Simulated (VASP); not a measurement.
```
CELL_PARAMETERS angstrom
      4.13159     0.00000     0.00000
      0.00000     4.13159     0.00000
      0.00000     0.00000     4.13159
ATOMIC_POSITIONS crystal
  K  0.00000 0.00000 0.00000
  V  0.50000 0.50000 0.50000
  F  0.00000 0.50000 0.50000
  F  0.50000 0.00000 0.50000
  F  0.50000 0.50000 0.00000
```

Calculation: r2SCAN meta-GGA, VASP's PBE PAW potentials (set 64) (plane waves; VASP). Run with 520 eV cut-off, 6×6×6 Γ-centred mesh, tetrahedra with Blöchl corrections, potentials K_sv V_sv F.

The run has a spin-polarised start. With one V per cell the order is ferromagnetic (3 μB per cell). Other spin orders were not tried in this run.

Q: Give the spin-up energies of bands 15 to 25 at the high-symmetry points, in eV from the valence-band maximum.

A: 
| band | Γ | X | M | R |
|---|---|---|---|---|
| 15 | -6.78 | -7.43 | -7.51 | -8.04 |
| 16 | -6.78 | -7.20 | -7.32 | -8.04 |
| 17 | -6.78 | -7.20 | -7.32 | -8.04 |
| 18 | -6.53 | -6.96 | -7.01 | -6.24 |
| 19 | -6.53 | -6.68 | -7.01 | -6.24 |
| 20 | -6.53 | -6.68 | -6.25 | -6.24 |
| 21 | -1.14 | -1.09 | -0.46 | 0.00 |
| 22 | -1.14 | -0.46 | -0.46 | 0.00 |
| 23 | -1.14 | -0.46 | -0.01 | 0.00 |
| 24 | 1.58 | 2.07 | 2.36 | 4.12 |
| 25 | 2.02 | 2.75 | 4.12 | 4.12 |

Q: Give the spin-down energies of bands 15 to 25 at the high-symmetry points, in eV from the valence-band maximum.

A: 
```csv
band,Γ,X,M,R
15,-6.66,-7.29,-7.47,-7.76
16,-6.66,-6.96,-7.08,-7.76
17,-6.66,-6.96,-7.08,-7.76
18,-6.47,-6.85,-6.89,-6.11
19,-6.47,-6.60,-6.89,-6.11
20,-6.47,-6.60,-6.13,-6.11
21,2.01,3.07,3.60,4.23
22,2.88,3.34,3.62,4.23
23,2.88,3.67,3.62,4.23
24,2.88,3.67,4.11,5.30
25,3.23,3.91,5.30,5.30
```

The gap is indirect, 1.58 eV, from the valence maximum at R to the conduction minimum at Γ.

The structure comes from a computed database's KVF3 entry (Pm-3m); how it stands against other phases isn't given here. It was relaxed first.
